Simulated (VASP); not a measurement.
Computed with PBE GGA, VASP's PBE PAW potentials (set 64) (plane waves; VASP).

Input for VASP

File POSCAR:
```
Ga32Sb31Te
1.0
 12.4495035576   0.0000000000   0.0000000000
  0.0000000000  12.4495035576   0.0000000000
  0.0000000000   0.0000000000  12.4495035576
Ga Sb Te
32 31 1
Cartesian
  6.2247517788   0.0000000000   0.0000000000
  9.3371276682   3.1123758894   0.0000000000
  9.3371276682   0.0000000000   3.1123758894
  0.0000000000   0.0000000000   0.0000000000
  3.1123758894   3.1123758894   0.0000000000
  6.2247517788   6.2247517788   0.0000000000
  9.3371276682   9.3371276682   0.0000000000
  3.1123758894   0.0000000000   3.1123758894
  6.1999648172   3.0684291418   3.1559740509
  9.3260102615   6.2123769723   3.1278381728
  6.2247517788   0.0000000000   6.2247517788
  9.3646410711   3.0931912044   6.2735413832
  9.3371276682   0.0000000000   9.3371276682
  0.0000000000   6.2247517788   0.0000000000
  3.1123758894   9.3371276682   0.0000000000
  0.0000000000   3.1123758894   3.1123758894
  3.1123758894   6.2247517788   3.1123758894
  6.2247517788   9.3371276682   3.1123758894
  0.0000000000   0.0000000000   6.2247517788
  3.1123758894   3.1123758894   6.2247517788
  6.2193237952   6.1966283503   6.2641046595
  9.3371276682   9.3371276682   6.2247517788
  3.1123758894   0.0000000000   9.3371276682
  6.2247517788   3.1123758894   9.3371276682
  9.3371276682   6.2247517788   9.3371276682
  0.0000000000   9.3371276682   3.1123758894
  0.0000000000   6.2247517788   6.2247517788
  3.1123758894   9.3371276682   6.2247517788
  0.0000000000   3.1123758894   9.3371276682
  3.1123758894   6.2247517788   9.3371276682
  6.2247517788   9.3371276682   9.3371276682
  0.0000000000   9.3371276682   9.3371276682
  7.7809397235   1.5561879447   1.5561879447
 10.8933156129   4.6685638341   1.5561879447
 10.8933156129   1.5561879447   4.6685638341
  1.5561879447   1.5561879447   1.5561879447
  4.6685638341   4.6685638341   1.5561879447
  7.7809397235   7.7809397235   1.5561879447
 10.8933156129  10.8933156129   1.5561879447
  4.6685638341   1.5561879447   4.6685638341
 10.8933156129   7.7809397235   4.6685638341
  7.7809397235   1.5561879447   7.7809397235
 10.8933156129   4.6685638341   7.7809397235
 10.8933156129   1.5561879447  10.8933156129
  1.5561879447   7.7809397235   1.5561879447
  4.6685638341  10.8933156129   1.5561879447
  1.5561879447   4.6685638341   4.6685638341
  4.6685638341   7.7809397235   4.6685638341
  7.7809397235  10.8933156129   4.6685638341
  1.5561879447   1.5561879447   7.7809397235
  4.6685638341   4.6685638341   7.7809397235
  7.7809397235   7.7809397235   7.7809397235
 10.8933156129  10.8933156129   7.7809397235
  4.6685638341   1.5561879447  10.8933156129
  7.7809397235   4.6685638341  10.8933156129
 10.8933156129   7.7809397235  10.8933156129
  1.5561879447  10.8933156129   4.6685638341
  1.5561879447   7.7809397235   7.7809397235
  4.6685638341  10.8933156129   7.7809397235
  1.5561879447   4.6685638341  10.8933156129
  4.6685638341   7.7809397235  10.8933156129
  7.7809397235  10.8933156129  10.8933156129
  1.5561879447  10.8933156129  10.8933156129
  7.7856954339   4.7162454327   4.7091118672
```

### KPOINTS
```
K-points
0
gamma
1 1 1
```

INCAR:
```
SYSTEM = Ga32Sb31Te
PREC = Normal
ENCUT = 400
EDIFF = 1E-5
NELM = 100
ALGO = Fast
LREAL = Auto
LASPH = .TRUE.
ISMEAR = 0
SIGMA = 0.05
GGA = PE
LMAXMIX = 4
LWAVE = .FALSE.
LCHARG = .FALSE.
NELMIN = 4
ISYM = 0
NELECT = 256.0
IBRION = 2
ISIF = 2
NSW = 60
EDIFFG = -0.03
```

POTCAR, in this order: Ga Sb Te (PBE.64 set). Program: vasp_gam.

Output

File OSZICAR:
```
       N       E                     dE             d eps       ncg     rms          rms(c)
DAV:   1     0.164610568247E+04    0.16461E+04   -0.82013E+04   322   0.108E+03
DAV:   2    -0.227939964035E+02   -0.16689E+04   -0.16045E+04   404   0.194E+02
DAV:   3    -0.226848450647E+03   -0.20405E+03   -0.19424E+03   379   0.740E+01
DAV:   4    -0.234379436593E+03   -0.75310E+01   -0.72764E+01   364   0.145E+01
DAV:   5    -0.234574744789E+03   -0.19531E+00   -0.19437E+00   428   0.250E+00    0.203E+01
RMM:   6    -0.233122567154E+03    0.14522E+01   -0.12391E+00   322   0.188E+00    0.123E+01
RMM:   7    -0.232559600046E+03    0.56297E+00   -0.29734E+00   323   0.290E+00    0.146E+00
RMM:   8    -0.232586121404E+03   -0.26521E-01   -0.29799E-01   322   0.117E+00    0.431E-01
RMM:   9    -0.232593187831E+03   -0.70664E-02   -0.63771E-02   339   0.501E-01    0.418E-01
RMM:  10    -0.232597370995E+03   -0.41832E-02   -0.16135E-02   355   0.257E-01    0.217E-01
RMM:  11    -0.232597791646E+03   -0.42065E-03   -0.27588E-03   326   0.101E-01    0.840E-02
RMM:  12    -0.232597882346E+03   -0.90700E-04   -0.47034E-04   333   0.474E-02    0.401E-02
RMM:  13    -0.232597897700E+03   -0.15354E-04   -0.11871E-04   316   0.232E-02    0.874E-03
RMM:  14    -0.232597896043E+03    0.16567E-05   -0.23291E-05   208   0.109E-02
   1 F= -.23259790E+03 E0= -.23255995E+03  d E =-.232598E+03
       N       E                     dE             d eps       ncg     rms          rms(c)
DAV:   1    -0.232673530905E+03   -0.75633E-01   -0.10258E+00   356   0.169E+00    0.647E-01
RMM:   2    -0.232679328192E+03   -0.57973E-02   -0.82571E-02   323   0.422E-01    0.260E-01
RMM:   3    -0.232680339050E+03   -0.10109E-02   -0.11391E-02   330   0.173E-01    0.181E-01
RMM:   4    -0.232680516756E+03   -0.17771E-03   -0.19817E-03   348   0.727E-02    0.750E-02
RMM:   5    -0.232680545579E+03   -0.28824E-04   -0.30861E-04   324   0.335E-02    0.172E-02
RMM:   6    -0.232680553023E+03   -0.74432E-05   -0.73010E-05   259   0.159E-02
   2 F= -.23268055E+03 E0= -.23264254E+03  d E =-.826570E-01
       N       E                     dE             d eps       ncg     rms          rms(c)
DAV:   1    -0.232699851667E+03   -0.19306E-01   -0.12455E+00   340   0.185E+00    0.674E-01
RMM:   2    -0.232706657475E+03   -0.68058E-02   -0.98426E-02   323   0.466E-01    0.277E-01
RMM:   3    -0.232707864901E+03   -0.12074E-02   -0.13717E-02   329   0.191E-01    0.194E-01
RMM:   4    -0.232708081544E+03   -0.21664E-03   -0.23750E-03   348   0.808E-02    0.779E-02
RMM:   5    -0.232708121603E+03   -0.40059E-04   -0.39503E-04   330   0.378E-02    0.184E-02
RMM:   6    -0.232708131204E+03   -0.96006E-05   -0.92043E-05   264   0.174E-02
   3 F= -.23270813E+03 E0= -.23267004E+03  d E =-.110235E+00
       N       E                     dE             d eps       ncg     rms          rms(c)
DAV:   1    -0.232708283697E+03   -0.16209E-03   -0.80868E-03   372   0.150E-01    0.532E-02
RMM:   2    -0.232708327352E+03   -0.43655E-04   -0.61959E-04   320   0.371E-02    0.220E-02
RMM:   3    -0.232708334774E+03   -0.74224E-05   -0.82725E-05   260   0.148E-02    0.148E-02
RMM:   4    -0.232708335667E+03   -0.89237E-06   -0.11742E-05   189   0.587E-03
   4 F= -.23270834E+03 E0= -.23267025E+03  d E =-.110440E+00
       N       E                     dE             d eps       ncg     rms          rms(c)
DAV:   1    -0.232718830616E+03   -0.10496E-01   -0.19280E-01   340   0.809E-01    0.199E-01
RMM:   2    -0.232719849809E+03   -0.10192E-02   -0.13186E-02   322   0.187E-01    0.901E-02
RMM:   3    -0.232720035132E+03   -0.18532E-03   -0.20152E-03   331   0.772E-02    0.604E-02
RMM:   4    -0.232720052613E+03   -0.17482E-04   -0.32688E-04   334   0.334E-02    0.188E-02
RMM:   5    -0.232720059888E+03   -0.72747E-05   -0.71336E-05   266   0.158E-02
   5 F= -.23272006E+03 E0= -.23268197E+03  d E =-.117242E-01
       N       E                     dE             d eps       ncg     rms          rms(c)
DAV:   1    -0.232724327133E+03   -0.42745E-02   -0.56184E-01   340   0.138E+00    0.336E-01
RMM:   2    -0.232727312223E+03   -0.29851E-02   -0.38610E-02   322   0.320E-01    0.153E-01
RMM:   3    -0.232727857339E+03   -0.54512E-03   -0.59304E-03   331   0.133E-01    0.103E-01
RMM:   4    -0.232727910563E+03   -0.53224E-04   -0.97993E-04   335   0.576E-02    0.324E-02
RMM:   5    -0.232727932779E+03   -0.22216E-04   -0.21554E-04   351   0.272E-02    0.176E-02
RMM:   6    -0.232727935376E+03   -0.25979E-05   -0.36444E-05   232   0.122E-02
   6 F= -.23272794E+03 E0= -.23268984E+03  d E =-.195997E-01
       N       E                     dE             d eps       ncg     rms          rms(c)
DAV:   1    -0.232731283385E+03   -0.33506E-02   -0.12882E-01   340   0.667E-01    0.155E-01
RMM:   2    -0.232731946633E+03   -0.66325E-03   -0.85223E-03   322   0.154E-01    0.611E-02
RMM:   3    -0.232732068114E+03   -0.12148E-03   -0.13375E-03   333   0.641E-02    0.372E-02
RMM:   4    -0.232732081204E+03   -0.13089E-04   -0.21236E-04   336   0.272E-02    0.156E-02
RMM:   5    -0.232732085153E+03   -0.39490E-05   -0.42003E-05   234   0.129E-02
   7 F= -.23273209E+03 E0= -.23269407E+03  d E =-.414978E-02
       N       E                     dE             d eps       ncg     rms          rms(c)
DAV:   1    -0.232732521514E+03   -0.44031E-03   -0.27632E-02   364   0.309E-01    0.736E-02
RMM:   2    -0.232732668931E+03   -0.14742E-03   -0.18810E-03   322   0.724E-02    0.286E-02
RMM:   3    -0.232732696226E+03   -0.27295E-04   -0.29909E-04   334   0.303E-02    0.177E-02
RMM:   4    -0.232732699165E+03   -0.29399E-05   -0.47247E-05   240   0.130E-02
   8 F= -.23273270E+03 E0= -.23269472E+03  d E =-.476379E-02
       N       E                     dE             d eps       ncg     rms          rms(c)
DAV:   1    -0.232732720022E+03   -0.23797E-04   -0.14129E-03   372   0.699E-02    0.159E-02
RMM:   2    -0.232732727894E+03   -0.78715E-05   -0.97566E-05   318   0.167E-02    0.703E-03
RMM:   3    -0.232732729579E+03   -0.16855E-05   -0.16820E-05   182   0.740E-03    0.508E-03
RMM:   4    -0.232732729876E+03   -0.29700E-06   -0.28500E-06   144   0.330E-03
   9 F= -.23273273E+03 E0= -.23269475E+03  d E =-.479450E-02
       N       E                     dE             d eps       ncg     rms          rms(c)
DAV:   1    -0.232733667700E+03   -0.93812E-03   -0.32116E-02   340   0.332E-01    0.797E-02
RMM:   2    -0.232733823266E+03   -0.15557E-03   -0.20013E-03   322   0.756E-02    0.244E-02
RMM:   3    -0.232733852478E+03   -0.29211E-04   -0.31097E-04   332   0.315E-02    0.128E-02
RMM:   4    -0.232733855742E+03   -0.32642E-05   -0.47602E-05   245   0.133E-02
  10 F= -.23273386E+03 E0= -.23269599E+03  d E =-.112587E-02
```

**OUTCAR**
```
------------------------ aborting loop because EDIFF is reached ----------------------------------------
  FORCE on cell =-STRESS in cart. coord.  units (eV):
  Direction    XX          YY          ZZ          XY          YZ          ZX
  --------------------------------------------------------------------------------------
  Total        6.6537070      6.6887334      6.6717476      0.8108376      0.1420767     -0.7317680
  in kB        5.5248202      5.5539040      5.5398000      0.6732686      0.1179716     -0.6076141
  external PRESSURE =       5.5395081 kB  Pullay stress =       0.0000000 kB
  volume of cell :     1929.55
      direct lattice vectors                 reciprocal lattice vectors
    12.449503558  0.000000000  0.000000000     0.080324488  0.000000000  0.000000000
     0.000000000 12.449503558  0.000000000     0.000000000  0.080324488  0.000000000
     0.000000000  0.000000000 12.449503558     0.000000000  0.000000000  0.080324488
  FREE ENERGIE OF THE ION-ELECTRON SYSTEM (eV)
  ---------------------------------------------------
  free  energy   TOTEN  =      -232.7338557419 eV

  energy  without entropy=     -232.6581203979  energy(sigma->0) =     -232.69598807

 reached required accuracy - stopping structural energy minimisation
```
(Selected blocks of OUTCAR.)

CONTCAR:
```
Ga32Sb31Te
   1.00000000000000
    12.4495035575999999    0.0000000000000000    0.0000000000000000
     0.0000000000000000   12.4495035575999999    0.0000000000000000
     0.0000000000000000    0.0000000000000000   12.4495035575999999
  Ga              Sb              Te
    32    31     1
Direct
     0.4998501812993257    0.9997626877198839    0.0003013213381445
     0.7500138609152691    0.2494939693972039    0.9993065269426860
     0.7500906901473592    0.9990723223383920    0.2499117384488047
     0.0000063304312021    0.9998086764009569    0.0000883867083000
     0.2501837457229550    0.2498112889436543    0.0003466846162952
     0.4997139732187799    0.4997571299826683    0.9994200765500607
     0.7503633076133071    0.7500249908199643    0.0000412801901605
     0.2495531711848494    0.9993722342187251    0.2497095654008246
     0.4956671223652750    0.2454278471958014    0.2468051280914110
     0.7540175856562936    0.5041053192438412    0.2461501448743752
     0.4999312214428594    0.9986719418955757    0.5005219632988660
     0.7552397770966099    0.2452066594646458    0.5056816243642667
     0.7503306328876904    0.9993342590858806    0.7506446443352237
     0.0001428625462592    0.5001615768788252    0.0001538276168053
     0.2500180718615584    0.7497958627744741    0.0001016002484965
     0.0009043202915271    0.2497627674114289    0.2499041140481774
     0.2492569535240415    0.4999142948604280    0.2499610674307453
     0.4997523528352014    0.7506515573743960    0.2501719931886125
     0.0002565100843535    0.9994507130696788    0.5002269389074223
     0.2486155333340999    0.2495932924026539    0.5004094429658640
     0.4950561426050160    0.5044457465801629    0.5059396726298677
     0.7502983786786157    0.7508686465973947    0.5002363783326995
     0.2500096460226617    0.9997608740973456    0.7501617290219391
     0.4999289094274733    0.2494763987703654    0.7514110152475278
     0.7501166047719343    0.5001549269201133    0.7512338956107653
     0.0003952619504428    0.7501323383163496    0.2496664434092825
     0.0011072180211240    0.5003062300004812    0.5000931657554168
     0.2499242064485863    0.7499285488044959    0.5002117157590185
     0.0005218154378807    0.2496412637534551    0.7508082910340521
     0.2493729080432139    0.5003219369982091    0.7508073500287280
     0.4996797262558840    0.7503349127191240    0.7508155719451519
     0.0000489874889484    0.7498718927617027    0.7501221353251076
     0.6259422590244844    0.1246746637592958    0.1246743337811213
     0.8754041725732957    0.3738063550868038    0.1243399520251693
     0.8757405569590554    0.1243458049903783    0.3736792122922815
     0.1251625243136805    0.1250384835058835    0.1247499812726923
     0.3746656193176348    0.3760264536250925    0.1248258390304418
     0.6236483065021139    0.6256429508924274    0.1242879375911352
     0.8750591410112959    0.8749296362418443    0.1248224544106623
     0.3739093387772277    0.1239734262173580    0.3765221712138351
     0.8756811726250647    0.6258435695706093    0.3760246952823245
     0.6238040036233377    0.1240718554985503    0.6260397813676978
     0.8763000022911970    0.3766464752819356    0.6261529266728130
     0.8750084342166091    0.1249558403137651    0.8748068107752391
     0.1248808544675157    0.6250661323756063    0.1248615957131923
     0.3749479536788814    0.8751721189903419    0.1248578280480502
     0.1249796778621867    0.3751420094757297    0.3747815516267299
     0.3743450759210075    0.6255124485645461    0.3739059210247765
     0.6249880195645499    0.8750102710570906    0.3748607458200882
     0.1246221325394184    0.1248258585317736    0.6251061787683103
     0.3736360377814734    0.3735083114743772    0.6263312011450114
     0.6262198043487117    0.6262337679943814    0.6260121386604203
     0.8750923051365409    0.8752777949290454    0.6249805254752903
     0.3748436100957322    0.1248982266897204    0.8752554379096184
     0.6249766978789053    0.3750753011149308    0.8750369985616284
     0.8751202826085350    0.6251919178003790    0.8751744817543133
     0.1249850565706333    0.8749524597737868    0.3749773487298257
     0.1252272772993275    0.6252598044210405    0.6249630077304202
     0.3748198606508667    0.8747689152519429    0.6250600661815782
     0.1250290303254351    0.3750704115592610    0.8753283757721722
     0.3749181157637538    0.6250622128110198    0.8748594104184606
     0.6249791135965854    0.8751137182637627    0.8752288343723844
     0.1249811483092956    0.8750657334239217    0.8748846042745342
     0.6249864047550543    0.3749199627151202    0.3763232186326792
```

The cell is charged, with a uniform compensating background. The supercell is sampled at Γ alone, which is coarse: total energies, pressure and levels can be off, energies of defects by several tenths of an eV.

The cell is a supercell with a defect, built from GaSb (zinc blende): Te_Sb, charge +1. PBE closes the gap of GaSb here: at Γ the lowest conduction-band state lies below the top of the valence band and is filled, which leaves holes in the valence band. The result is therefore not that of an ionised donor in a semiconductor with a gap. The run is not spin-polarised, so no state with unpaired spins was tried.
